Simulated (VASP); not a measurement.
An input for Quantum ESPRESSO's pw.x (written as the equivalent of a VASP run, and not itself run):

```
&CONTROL
  calculation = 'vc-relax'
  pseudo_dir = './pseudo'
  outdir = './out'
  tprnfor = .true.
  tstress = .true.
  nstep = 60
  forc_conv_thr = 0.00039
/
&SYSTEM
  ibrav = 0
  nat = 1
  ntyp = 1
  ecutwfc = 96
  occupations = 'smearing'
  smearing = 'methfessel-paxton'
  degauss = 0.00735
  input_dft = 'pbesol'
/
&ELECTRONS
  conv_thr = 7.3e-08
  electron_maxstep = 100
/
&IONS
/
&CELL
/
ATOMIC_SPECIES
  Mn 54.938 Mn.upf
CELL_PARAMETERS angstrom
     0.0000000    1.7278391    1.7278391
     1.7278391   -0.0000000    1.7278391
     1.7278391    1.7278391    0.0000000
ATOMIC_POSITIONS crystal
  Mn   0.0000000  0.0000000  1.0000000
K_POINTS automatic
  16 16 16 0 0 0
```

Question: Write the VASP files for the same calculation (PBEsol).

Answer: This is not unique; one that fits is 
### POSCAR
```
Mn
1
    0.0000000000     1.7278390681     1.7278390681
    1.7278390681    -0.0000000000     1.7278390681
    1.7278390681     1.7278390681     0.0000000000
Mn
1
Direct
  0.0000000000   0.0000000000   1.0000000000
```

### INCAR
```
ALGO  =  Normal
EDIFF  =  1E-6
EDIFFG  =  -0.01
ENCUT  =  400
GGA  =  PS
IBRION  =  2
ISIF  =  3
ISMEAR  =  1
LASPH  =  .TRUE.
LCHARG  =  .FALSE.
LMAXMIX  =  4
LREAL  =  .FALSE.
LWAVE  =  .FALSE.
NELM  =  100
NSW  =  60
PREC  =  Accurate
SIGMA  =  0.1
SYSTEM  =  Mn
```

### KPOINTS
```
K-points
0
gamma
16 16 16
0 0 0
```

POTCAR, in this order: Mn_pv (PBE.64 set). Program: vasp_std.

What does not carry over: the potentials are each code's own (VASP's PAW set, PseudoDojo norm-conserving files in pw.x), so ENCUT and ecutwfc are chosen apart and not converted; conv_thr bounds pw.x's estimated SCF error, while EDIFF bounds the energy change between steps; forc_conv_thr acts on force components and is met together with etot_conv_thr.

The structure was generated: Mn was put into the fcc type (Fm-3m), which need not be its known phase. This run relaxes it. Symmetry was kept, so distortions that lower it aren't found. The start is the result of an earlier pass.
